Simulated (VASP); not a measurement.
# SnSe monolayer and its bilayer, part 5 of 6

Aim: relax SnSe monolayer, place its levels against the vacuum, then find how two sheets stack and bind.

VASP 6.6.1, plane waves and PAW; the level of theory is named at each step.

So far. Step 12 (A rigid stacking): Energy at zero smearing: -34.76937 eV.

## (13) A rigid stacking

Level of this step: PBE with D3(BJ); plane waves and PAW (Sn, Se) (VASP).

INCAR

```
SYSTEM = SnSe
PREC = Normal
ENCUT = 350
EDIFF = 1E-05
NELM = 120
ISMEAR = 0
SIGMA = 0.03
LREAL = .FALSE.
ALGO = Fast
GGA = PE
IVDW = 12
NBANDS = 28
LORBIT = 11
LWAVE = .FALSE.
LCHARG = .FALSE.
KPAR = 4
IDIPOL = 3
LDIPOL = .TRUE.
DIPOL = 0.5 0.5 0.5
```

POSCAR

```
SnSe
1.0
    4.4899724930      0.0000000000      0.0000000000
    0.0000000000      4.2689688995      0.0000000000
    0.0000000000      0.0000000000     25.8405033224
Sn Se
4 4
Direct
    0.0963822200      0.0000000000      0.4400166500
    0.5963822200      0.5000000000      0.3289409600
    0.4036177800      0.0000000000      0.6710590400
    0.9036177800      0.5000000000      0.5599833500
    0.5236177800      0.5000000000      0.4336112700
    0.0236177800      0.0000000000      0.3353463400
    0.9763822200      0.5000000000      0.6646536600
    0.4763822200      0.0000000000      0.5663887300
```

KPOINTS

```
Automatic mesh
0
Gamma
7 7 1
0 0 0
```

PAW data sets: Sn and Se (PBE family, release 64).

Run with:

```
mpirun -np 4 vasp_std
```

The log of the run:

```text
[... set-up lines as in an earlier step ...]
 entering main loop
       N       E                     dE             d eps       ncg     rms          rms(c)
DAV:   1     0.226531428539E+03    0.22653E+03   -0.10511E+04   896   0.764E+02
DAV:   2    -0.943751004286E+00   -0.22748E+03   -0.22202E+03  1296   0.157E+02
DAV:   3    -0.322387977373E+02   -0.31295E+02   -0.30910E+02  1024   0.639E+01
DAV:   4    -0.336338358143E+02   -0.13950E+01   -0.13885E+01  1256   0.148E+01
[...]
RMM:  18    -0.326831892578E+02   -0.43268E-04   -0.26519E-06   610   0.542E-03    0.177E-03
RMM:  19    -0.326832264837E+02   -0.37226E-04   -0.35442E-06   614   0.545E-03    0.128E-03
RMM:  20    -0.326832321541E+02   -0.56703E-05   -0.45629E-07   384   0.350E-03
   1 F= -.34977935E+02 E0= -.34977935E+02  d E =-.275791E-18
```

Elapsed: 22 s, on 4 MPI ranks of AMD EPYC 9R14 (Zen 4), shared host; peak memory 1.1 GiB; 80 s of CPU time.

OUTCAR, selected parts (step 13):

```text
 Edisp (eV)   -2.29470

  Total      -1.05852    -1.06678    -0.29638     0.00000     0.00000     0.05888
  in kB      -3.42406    -3.45078    -0.95870     0.00000     0.00000     0.19045
  external pressure =       -2.61 kB  Pullay stress =        0.00 kB

 POSITION                                       TOTAL-FORCE (eV/Angst)
 -----------------------------------------------------------------------------------
      0.43275      0.00000     11.37025         0.051346      0.000000      0.191700
      2.67774      2.13448      8.50000         0.023208      0.000000     -0.015903
      1.81223      0.00000     17.34050        -0.023208      0.000000      0.015903
      4.05722      2.13448     14.47025        -0.051346      0.000000     -0.191700
      2.35103      2.13448     11.20473        -0.050814      0.000000      0.080815
      0.10604      0.00000      8.66552        -0.029301      0.000000     -0.055107
      4.38393      2.13448     17.17499         0.029301      0.000000      0.055107
      2.13894      0.00000     14.63577         0.050814      0.000000     -0.080815
 -----------------------------------------------------------------------------------
    total drift:                               -0.000000     -0.000000      0.000000

  FREE ENERGIE OF THE ION-ELECTRON SYSTEM (eV)
  ---------------------------------------------------
  free  energy   TOTEN  =       -34.9779345207 eV

  energy  without entropy=      -34.9779345207  energy(sigma->0) =      -34.97793452

[... 2 parts as in an earlier step ...]

[... 1 further part left out ...]
[key lines of the parts left out:]
E-fermi :  -0.6811
```

Energy at zero smearing: -34.97793 eV.

## (14) A rigid stacking

INCAR is that of step 13.

POSCAR

```
SnSe
1.0
    4.4899724930      0.0000000000      0.0000000000
    0.0000000000      4.2689688995      0.0000000000
    0.0000000000      0.0000000000     25.8405033224
Sn Se
4 4
Direct
    0.0963822200      0.0000000000      0.4400166500
    0.5963822200      0.5000000000      0.3289409600
    0.9036177800      0.5000000000      0.6710590400
    0.4036177800      0.0000000000      0.5599833500
    0.5236177800      0.5000000000      0.4336112700
    0.0236177800      0.0000000000      0.3353463400
    0.4763822200      0.0000000000      0.6646536600
    0.9763822200      0.5000000000      0.5663887300
```

KPOINTS is that of step 13.

Run with:

```
mpirun -np 4 vasp_std
```

The log of the run:

```text
[... set-up lines as in an earlier step ...]
 entering main loop
       N       E                     dE             d eps       ncg     rms          rms(c)
DAV:   1     0.226617838514E+03    0.22662E+03   -0.10512E+04   896   0.764E+02
DAV:   2    -0.870293518804E+00   -0.22749E+03   -0.22240E+03  1300   0.157E+02
DAV:   3    -0.321771107871E+02   -0.31307E+02   -0.30946E+02  1044   0.638E+01
DAV:   4    -0.335735378876E+02   -0.13964E+01   -0.13901E+01  1256   0.147E+01
[...]
RMM:  19    -0.326247646993E+02   -0.22429E-04   -0.18848E-06   554   0.448E-03    0.812E-04
RMM:  20    -0.326247794094E+02   -0.14710E-04   -0.12796E-06   517   0.388E-03    0.203E-04
RMM:  21    -0.326247826699E+02   -0.32605E-05   -0.37075E-07   384   0.329E-03
   1 F= -.34908258E+02 E0= -.34908258E+02  d E =-.534509E-13
```

Elapsed: 22 s, on 4 MPI ranks; peak memory 1.1 GiB.

Parts of OUTCAR (step 14):

```text
 Edisp (eV)   -2.28348

  Total      -1.64724    -1.50829    -0.27882     0.00000     0.00000     0.29143
  in kB      -5.32845    -4.87897    -0.90190     0.00000     0.00000     0.94271
  external pressure =       -3.70 kB  Pullay stress =        0.00 kB

 POSITION                                       TOTAL-FORCE (eV/Angst)
 -----------------------------------------------------------------------------------
      0.43275      0.00000     11.37025        -0.060026      0.000000      0.048423
      2.67774      2.13448      8.50000         0.002725      0.000000     -0.003693
      4.05722      2.13448     17.34050        -0.002725      0.000000      0.003693
      1.81223      0.00000     14.47025         0.060026      0.000000     -0.048423
      2.35103      2.13448     11.20473         0.025178      0.000000      0.071417
      0.10604      0.00000      8.66552        -0.025488      0.000000     -0.013811
      2.13894      0.00000     17.17499         0.025488      0.000000      0.013811
      4.38393      2.13448     14.63577        -0.025178      0.000000     -0.071417
 -----------------------------------------------------------------------------------
    total drift:                                0.000000     -0.000000     -0.000000

  FREE ENERGIE OF THE ION-ELECTRON SYSTEM (eV)
  ---------------------------------------------------
  free  energy   TOTEN  =       -34.9082581817 eV

  energy  without entropy=      -34.9082581817  energy(sigma->0) =      -34.90825818

[... 2 parts as in an earlier step ...]

[... 1 further part left out ...]
[key lines of the parts left out:]
E-fermi :  -0.5839
```

Energy at zero smearing: -34.90826 eV.

## (15) A rigid stacking

INCAR is that of step 14.

POSCAR

```
SnSe
1.0
    4.4899724930      0.0000000000      0.0000000000
    0.0000000000      4.2689688995      0.0000000000
    0.0000000000      0.0000000000     25.8405033224
Sn Se
4 4
Direct
    0.0963822200      0.0000000000      0.4400166500
    0.5963822200      0.5000000000      0.3289409600
    0.4036177800      0.5000000000      0.6710590400
    0.9036177800      0.0000000000      0.5599833500
    0.5236177800      0.5000000000      0.4336112700
    0.0236177800      0.0000000000      0.3353463400
    0.9763822200      0.0000000000      0.6646536600
    0.4763822200      0.5000000000      0.5663887300
```

KPOINTS is that of step 14.

Run with:

```
mpirun -np 4 vasp_std
```

The log of the run:

```text
[... set-up lines as in an earlier step ...]
 entering main loop
       N       E                     dE             d eps       ncg     rms          rms(c)
DAV:   1     0.227881150617E+03    0.22788E+03   -0.10507E+04   896   0.764E+02
DAV:   2    -0.758670789211E+00   -0.22864E+03   -0.22375E+03  1320   0.157E+02
DAV:   3    -0.319593960837E+02   -0.31201E+02   -0.30723E+02  1032   0.636E+01
DAV:   4    -0.333488188508E+02   -0.13894E+01   -0.13837E+01  1272   0.146E+01
[...]
RMM:  19    -0.324154558246E+02   -0.27132E-04   -0.22917E-06   547   0.464E-03    0.719E-04
RMM:  20    -0.324154675573E+02   -0.11733E-04   -0.12792E-06   489   0.390E-03    0.645E-04
RMM:  21    -0.324154718386E+02   -0.42814E-05   -0.51420E-07   406   0.330E-03
   1 F= -.34699408E+02 E0= -.34699408E+02  d E =-.547515E-19
```

Wall time 21 s (4 MPI ranks); peak memory 1.1 GiB.

OUTCAR, selected parts (step 15):

```text
 Edisp (eV)   -2.28394

  Total      -1.82842    -1.71997     2.54024     0.00000     0.00000    -0.46652
  in kB      -5.91452    -5.56370     8.21709     0.00000     0.00000    -1.50907
  external pressure =       -1.09 kB  Pullay stress =        0.00 kB

 POSITION                                       TOTAL-FORCE (eV/Angst)
 -----------------------------------------------------------------------------------
      0.43275      0.00000     11.37025         0.156170     -0.000000     -0.382457
      2.67774      2.13448      8.50000         0.031305      0.000000     -0.061550
      1.81223      2.13448     17.34050        -0.031305     -0.000000      0.061550
      4.05722      0.00000     14.47025        -0.156170      0.000000      0.382457
      2.35103      2.13448     11.20473         0.045123     -0.000000     -0.006046
      0.10604      0.00000      8.66552        -0.053102      0.000000     -0.096615
      4.38393      0.00000     17.17499         0.053102     -0.000000      0.096615
      2.13894      2.13448     14.63577        -0.045123     -0.000000      0.006046
 -----------------------------------------------------------------------------------
    total drift:                                0.000000     -0.000000      0.000000

  FREE ENERGIE OF THE ION-ELECTRON SYSTEM (eV)
  ---------------------------------------------------
  free  energy   TOTEN  =       -34.6994081285 eV

  energy  without entropy=      -34.6994081285  energy(sigma->0) =      -34.69940813

[... 2 parts as in an earlier step ...]

[... 1 further part left out ...]
[key lines of the parts left out:]
E-fermi :  -0.5813
```

Energy at zero smearing: -34.69941 eV.

## (16) Relaxing the bilayer

The lowest stacking relaxes at the monolayer's lattice.

Changes to INCAR since step 15:

```diff
@@ -3,3 +3,3 @@
 ENCUT = 350
-EDIFF = 1E-05
+EDIFF = 1E-06
 NELM = 120
@@ -16,2 +16,8 @@
 KPAR = 4
+IBRION = 2
+NSW = 50
+ISIF = 2
+EDIFFG = -0.015
+POTIM = 0.4
+MAXMIX = 40
 IDIPOL = 3
```

POSCAR

```
SnSe
1.0
    4.4899724930      0.0000000000      0.0000000000
    0.0000000000      4.2689688995      0.0000000000
    0.0000000000      0.0000000000     25.8405033224
Sn Se
4 4
Direct
    0.0963822200      0.0000000000      0.4400166500
    0.5963822200      0.5000000000      0.3289409600
    0.4036177800      0.0000000000      0.6710590400
    0.9036177800      0.5000000000      0.5599833500
    0.5236177800      0.5000000000      0.4336112700
    0.0236177800      0.0000000000      0.3353463400
    0.9763822200      0.5000000000      0.6646536600
    0.4763822200      0.0000000000      0.5663887300
```

KPOINTS is that of step 15.

Run with:

```
mpirun -np 4 vasp_std
```

The log of the run:

```text
[... set-up lines as in an earlier step ...]
 entering main loop
       N       E                     dE             d eps       ncg     rms          rms(c)
[... 5 cycles as in an earlier step ...]
RMM:   6    -0.327195504629E+02    0.94693E+00   -0.16686E+00   896   0.383E+00    0.380E+00
RMM:   7    -0.327172227043E+02    0.23278E-02   -0.13144E+00   896   0.320E+00    0.151E+00
RMM:   8    -0.326915794282E+02    0.25643E-01   -0.24128E-01   896   0.178E+00    0.345E-01
RMM:   9    -0.326825079302E+02    0.90715E-02   -0.36498E-02   934   0.703E-01    0.120E-01
RMM:  10    -0.326828987026E+02   -0.39077E-03   -0.12722E-02  1050   0.314E-01    0.101E-01
RMM:  11    -0.326821982532E+02    0.70045E-03   -0.26771E-03   904   0.181E-01    0.408E-02
RMM:  12    -0.326823380513E+02   -0.13980E-03   -0.41571E-04   936   0.767E-02    0.244E-02
RMM:  13    -0.326828481080E+02   -0.51006E-03   -0.35805E-04   911   0.585E-02    0.159E-02
RMM:  14    -0.326829699655E+02   -0.12186E-03   -0.91257E-05  1027   0.260E-02    0.101E-02
RMM:  15    -0.326830689281E+02   -0.98963E-04   -0.19754E-05   892   0.150E-02    0.451E-03
RMM:  16    -0.326831100409E+02   -0.41113E-04   -0.98590E-06   805   0.947E-03    0.213E-03
RMM:  17    -0.326831463818E+02   -0.36341E-04   -0.97515E-06   718   0.759E-03    0.207E-03
RMM:  18    -0.326831884350E+02   -0.42053E-04   -0.29160E-06   683   0.478E-03    0.198E-03
RMM:  19    -0.326832250485E+02   -0.36613E-04   -0.39187E-06   699   0.501E-03    0.153E-03
RMM:  20    -0.326832326734E+02   -0.76248E-05   -0.70163E-07   463   0.211E-03    0.992E-04
RMM:  21    -0.326832394729E+02   -0.67996E-05   -0.58581E-07   479   0.191E-03    0.152E-04
RMM:  22    -0.326832404285E+02   -0.95561E-06   -0.12225E-07   353   0.118E-03
   1 F= -.34977943E+02 E0= -.34977943E+02  d E =-.349779E+02
 curvature:   0.00 expect dE= 0.000E+00 dE for cont linesearch  0.000E+00
 trial: gam= 0.00000 g(F)=  0.411E-02 g(S)=  0.000E+00 ort = 0.000E+00 (trialstep = 0.100E+01)
 search vector abs. value=  0.411E-02
 bond charge predicted
       N       E                     dE             d eps       ncg     rms          rms(c)
DAV:   1    -0.326858864386E+02   -0.26470E-02   -0.57684E-02  1024   0.963E-01    0.992E-02
RMM:   2    -0.326861245560E+02   -0.23812E-03   -0.34026E-03   897   0.247E-01    0.567E-02
RMM:   3    -0.326861384977E+02   -0.13942E-04   -0.57406E-04   944   0.100E-01    0.178E-02
RMM:   4    -0.326861765781E+02   -0.38080E-04   -0.77805E-05   913   0.418E-02    0.824E-03
RMM:   5    -0.326861895365E+02   -0.12958E-04   -0.25308E-05   954   0.209E-02    0.509E-03
RMM:   6    -0.326861894780E+02    0.58455E-07   -0.93836E-06   885   0.112E-02
   2 F= -.34981530E+02 E0= -.34981530E+02  d E =-.358731E-02
[... from here on, the cycles between the ionic steps are left out ...]
   3 F= -.34986463E+02 E0= -.34986463E+02  d E =-.851994E-02
   4 F= -.34986510E+02 E0= -.34986510E+02  d E =-.856693E-02
   5 F= -.34988951E+02 E0= -.34988951E+02  d E =-.244124E-02
   6 F= -.34994234E+02 E0= -.34994234E+02  d E =-.772430E-02
   7 F= -.34994931E+02 E0= -.34994931E+02  d E =-.842150E-02
   8 F= -.34996305E+02 E0= -.34996305E+02  d E =-.979505E-02
   9 F= -.34998319E+02 E0= -.34998319E+02  d E =-.201443E-02
  10 F= -.35003603E+02 E0= -.35003603E+02  d E =-.729858E-02
  11 F= -.35010521E+02 E0= -.35010521E+02  d E =-.142167E-01
  12 F= -.35007104E+02 E0= -.35007104E+02  d E =-.107994E-01
  13 F= -.35012118E+02 E0= -.35012118E+02  d E =-.158131E-01
  14 F= -.35016883E+02 E0= -.35016883E+02  d E =-.476472E-02
  15 F= -.35023511E+02 E0= -.35023511E+02  d E =-.113932E-01
  16 F= -.35024511E+02 E0= -.35024511E+02  d E =-.999437E-03
  17 F= -.35025251E+02 E0= -.35025251E+02  d E =-.173967E-02
  18 F= -.35025976E+02 E0= -.35025976E+02  d E =-.725311E-03
  19 F= -.35026248E+02 E0= -.35026248E+02  d E =-.996961E-03
  20 F= -.35026789E+02 E0= -.35026789E+02  d E =-.541693E-03
 trial-energy change:   -0.000542  1 .order   -0.000545   -0.000780   -0.000309
 step:   5.4206(harm=  5.4206)  dis= 0.00981  next Energy=   -35.026894 (dE=-0.646E-03)
 bond charge predicted
       N       E                     dE             d eps       ncg     rms          rms(c)
DAV:   1    -0.326694486405E+02   -0.58192E-04   -0.26962E-02   952   0.687E-01    0.499E-02
RMM:   2    -0.326695470368E+02   -0.98396E-04   -0.12150E-03   899   0.156E-01    0.163E-02
RMM:   3    -0.326695661636E+02   -0.19127E-04   -0.17666E-04   952   0.603E-02    0.357E-03
RMM:   4    -0.326695686589E+02   -0.24952E-05   -0.28608E-05   961   0.242E-02    0.341E-03
RMM:   5    -0.326695697417E+02   -0.10829E-05   -0.53488E-06   746   0.107E-02    0.297E-03
RMM:   6    -0.326695701315E+02   -0.38975E-06   -0.10837E-06   586   0.477E-03
  21 F= -.35026888E+02 E0= -.35026888E+02  d E =-.639952E-03
 curvature:  -6.14 expect dE=-0.224E-03 dE for cont linesearch -0.104E-06
 trial: gam= 0.14558 g(F)=  0.364E-04 g(S)=  0.000E+00 ort =-0.303E-05 (trialstep = 0.370E+01)
 search vector abs. value=  0.470E-04
 reached required accuracy - stopping structural energy minimisation
```

Wall time 3.2 min (4 MPI ranks); peak memory 1.2 GiB; 12 min of CPU time.

OUTCAR, selected parts (step 16):

```text
   NELECT =      40.0000    total number of electrons

 Edisp (eV)   -2.35740

 E-fermi :  -0.7142

 k-point     1 :       0.0000    0.0000    0.0000
  band No.  band energies     occupation
    ...
     16      -2.4997      2.00000
     17      -2.4593      2.00000
     18      -2.3994      2.00000
     19      -1.3164      2.00000
     20      -1.2575      2.00000
     21       0.4208      0.00000
     22       1.8690      0.00000
     23       2.0067      0.00000
     24       2.1836      0.00000
     25       2.5066      0.00000
    ...

 Edisp (eV)   -2.35732

  Total      -1.17843    -1.72179    -0.08157     0.00000     0.00000     0.12817
  in kB      -3.81194    -5.56960    -0.26386     0.00000     0.00000     0.41460
  external pressure =       -3.22 kB  Pullay stress =        0.00 kB

 POSITION                                       TOTAL-FORCE (eV/Angst)
 -----------------------------------------------------------------------------------
      0.44786      0.00000     11.56171         0.003434      0.000000      0.009595
      2.69108      2.13448      8.61612         0.000119      0.000000      0.005600
      1.79889      0.00000     17.22438        -0.000119      0.000000     -0.005600
      4.04211      2.13448     14.27879        -0.003434      0.000000     -0.009595
      2.31744      2.13448     11.32435        -0.008843      0.000000      0.006458
      0.08611      0.00000      8.83508        -0.013945      0.000000     -0.004739
      4.40387      2.13448     17.00543         0.013945      0.000000      0.004739
      2.17253      0.00000     14.51615         0.008843      0.000000     -0.006458
 -----------------------------------------------------------------------------------
    total drift:                               -0.000000     -0.000000     -0.000000

  FREE ENERGIE OF THE ION-ELECTRON SYSTEM (eV)
  ---------------------------------------------------
  free  energy   TOTEN  =       -35.0268876497 eV

  energy  without entropy=      -35.0268876497  energy(sigma->0) =      -35.02688765

 vacuum level on the upper side and lower side of the slab         3.497         3.497

[... 9 parts as in an earlier step ...]

[... 10 further parts left out ...]
```

The steps of the relaxation:

| step | energy less that of the first step (eV) | largest force (eV/Å) |
| --- | --- | --- |
| 1 | 0.0000 | 0.1985 |
| 2 | -0.0036 | 0.1514 |
| 3 | -0.0085 | 0.1121 |
| 4 | -0.0086 | 0.1246 |
| 5 | -0.0110 | 0.1115 |
| 6 | -0.0163 | 0.0863 |
| 7 | -0.0170 | 0.1797 |
| 8 | -0.0184 | 0.1277 |
| 9 | -0.0204 | 0.1165 |
| 10 | -0.0257 | 0.1139 |
| 11 | -0.0326 | 0.1126 |
| 12 | -0.0292 | 0.2535 |
| 13 | -0.0342 | 0.1480 |
| 14 | -0.0389 | 0.1197 |
| 15 | -0.0456 | 0.0568 |
| 16 | -0.0466 | 0.0360 |
| 17 | -0.0473 | 0.0519 |
| 18 | -0.0480 | 0.0291 |
| 19 | -0.0483 | 0.0344 |
| 20 | -0.0488 | 0.0183 |
| 21 | -0.0489 | 0.0147 |

The atoms that moved most (Å):

| atom | dx | dy | dz | length |
| --- | --- | --- | --- | --- |
| Sn1 | 0.015 | 0.000 | 0.191 | 0.192 |
| Sn4 | -0.015 | 0.000 | -0.191 | 0.192 |
| Se7 | 0.020 | 0.000 | -0.170 | 0.171 |
| Se6 | -0.020 | 0.000 | 0.170 | 0.171 |
| Se5 | -0.034 | 0.000 | 0.120 | 0.124 |
| Se8 | 0.034 | 0.000 | -0.120 | 0.124 |
| Sn3 | -0.013 | 0.000 | -0.116 | 0.117 |
| Sn2 | 0.013 | 0.000 | 0.116 | 0.117 |

The relaxed structure:

```cif
data_structure
_symmetry_space_group_name_H-M 'P 1'
_symmetry_Int_Tables_number 1
_cell_length_a 4.4900
_cell_length_b 4.2690
_cell_length_c 25.8405
_cell_angle_alpha 90.000
_cell_angle_beta 90.000
_cell_angle_gamma 90.000
_cell_volume 495.30
loop_
_atom_site_label
_atom_site_type_symbol
_atom_site_fract_x
_atom_site_fract_y
_atom_site_fract_z
_atom_site_occupancy
Sn1 Sn 0.09975 0.00000 0.44743 1
Sn2 Sn 0.59935 0.50000 0.33343 1
Sn3 Sn 0.40065 0.00000 0.66657 1
Sn4 Sn 0.90025 0.50000 0.55257 1
Se5 Se 0.51614 0.50000 0.43824 1
Se6 Se 0.01918 0.00000 0.34191 1
Se7 Se 0.98082 0.50000 0.65809 1
Se8 Se 0.48386 0.00000 0.56176 1
```

Numbers from this step:

```yaml
electronic_cycles: 195
free_energy_toten: -35.03 eV
fermi_energy: -0.7142 eV
gap_on_the_k_mesh: 1.108 eV
least_direct_gap_on_the_k_mesh: 1.108 eV
```

The run ended after 21 ionic steps, 0.049 eV below its first step, once the forces on the free atoms met EDIFFG = -0.015.

(Continued in part 6 of 6.)

[Lines on the potential files, build, host, timing and source positions are cut from VASP's logs without a mark.]

[Logs are printed without paths, hosts, clocks, repeated set-up lines and the standing remarks that a program may print on its own settings, such as how far it seeks lower states.]

[Hosts, paths, dates, database ids (printed as entryN), source tags and the programs' standing remarks are cut or masked in the printed files.]

[Runs that stopped without an error message from VASP are left out.]

[In band tables of VASP the shares of atoms and orbitals are scaled to a sum of 1 inside the atoms' spheres.]
